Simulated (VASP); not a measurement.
A convergence study with VASP on Pd (fcc): one setting is varied, all else stays as given below, so the limit is that of these other settings.

```
Pd
1.0
    0.00000     1.94500     1.94500
    1.94500     0.00000     1.94500
    1.94500     1.94500     0.00000
Pd
1
Direct
  0.00000   0.00000   0.00000
```

Method: PBEsol GGA, VASP's PBE PAW potentials (set 64) (plane waves; VASP). The tightest run used: 550 eV cut-off, 26×26×26 Γ-centred mesh, tetrahedra with Blöchl corrections, potentials Pd.

| setting | E (eV/atom) | pressure (GPa) | irreducible k-points |
|---|---|---|---|
| 4×4×4 mesh | -6.1295 | -2.34 | 8 |
| 5×5×5 mesh | -5.7865 | 0.22 | 10 |
| 7×7×7 mesh | -5.9545 | -1.68 | 20 |
| 8×8×8 mesh | -5.9497 | -2.21 | 29 |
| 9×9×9 mesh | -5.9675 | -2.75 | 35 |
| 10×10×10 mesh | -5.9597 | -2.60 | 47 |
| 11×11×11 mesh | -5.9530 | -2.36 | 56 |
| 12×12×12 mesh | -5.9601 | -2.64 | 72 |
| 13×13×13 mesh | -5.9586 | -2.57 | 84 |
| 14×14×14 mesh | -5.9551 | -2.50 | 104 |

**Question.** These are the cheaper rows. Estimate the results at 26×26×26 mesh, and how far the last row shown lies from them.

**Answer.** 
```tsv
quantity	tightest run	last row shown is off by
E (eV/atom)	-5.9585	0.0034
pressure (GPa)	-2.69	0.19
```

The compound is Pd in the fcc structure. The cell was not relaxed at this level.
